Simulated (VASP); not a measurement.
All values below come from LDA (Ceperley-Alder, Perdew-Zunger), VASP's LDA PAW potentials (set 64) (plane waves; VASP 6.6.1).

Gaps are without spin-orbit coupling.

**Question.** Order these relaxed crystals by band gap, smallest first: CaO, Fm-3m (225); MgSe, P6_3mc (186); Si, Fd-3m (227); Cd2SrAs2, P-3m1 (164).

**Answer.** Cd2SrAs2, P-3m1 (164) (0.24 eV), Si, Fd-3m (227) (0.44 eV), MgSe, P6_3mc (186) (2.59 eV), CaO, Fm-3m (225) (3.42 eV)
